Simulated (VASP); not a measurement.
Given:

```
CELL_PARAMETERS angstrom
      1.44487    -2.50259     0.00000
      1.44487     2.50259     0.00000
      0.00000     0.00000     4.58500
ATOMIC_POSITIONS crystal
  Ti 0.33333 0.66667 0.25000
  Ti 0.66667 0.33333 0.75000
```

Method: PBEsol GGA, VASP's PBE PAW potentials (set 64) (plane waves; VASP). Numerical set-up: 480 eV cut-off, 18×18×10 Γ-centred mesh, first-order Methfessel-Paxton smearing of 0.10 eV, potentials Ti_sv.

Each row applies one change to this cell, which was relaxed at other settings and keeps the small stress of the first row; at a fixed cut-off the stress holds a Pulay part, so it need not integrate to ΔE exactly. Stress is in GPa, positive when the cell is compressed.

| change | ΔE (meV/atom) | σxx | σyy | σzz | largest shear component, with its sign (GPa) | largest force (eV/Å) |
|---|---|---|---|---|---|---|
| none | 0.0 | 0.67 | 0.67 | 0.43 | 0.00 | 0.000 |
| isotropic strain of +0.5 % | 0.1 | -1.08 | -1.08 | -1.40 | 0.00 | 0.000 |
| isotropic strain of -0.5 % | 2.7 | 2.52 | 2.52 | 2.36 | 0.00 | 0.000 |
| isotropic strain of +1.0 % | 3.0 | -2.73 | -2.73 | -3.12 | 0.00 | 0.000 |
| isotropic strain of -1.0 % | 8.3 | 4.50 | 4.50 | 4.40 | 0.00 | 0.000 |
| isotropic strain of +1.5 % | 8.5 | -4.28 | -4.28 | -4.73 | 0.00 | 0.000 |
| isotropic strain of -1.5 % | 17.0 | 6.57 | 6.57 | 6.52 | 0.00 | 0.000 |
| isotropic strain of +2.0 % | 16.5 | -5.74 | -5.74 | -6.25 | 0.00 | 0.000 |
| isotropic strain of -2.0 % | 28.9 | 8.77 | 8.77 | 8.76 | 0.00 | 0.000 |
| isotropic strain of +2.5 % | 27.0 | -7.12 | -7.12 | -7.66 | 0.00 | 0.000 |
| isotropic strain of -2.5 % | 44.0 | 11.09 | 11.09 | 11.11 | 0.00 | 0.000 |
| isotropic strain of +3.0 % | 39.7 | -8.42 | -8.42 | -8.98 | 0.00 | 0.000 |
| isotropic strain of -3.0 % | 62.4 | 13.54 | 13.54 | 13.60 | 0.00 | 0.000 |

Failed runs are left out, and for metals the shear rows, which the mesh's noise covers.

The compound is Ti in the hcp structure.
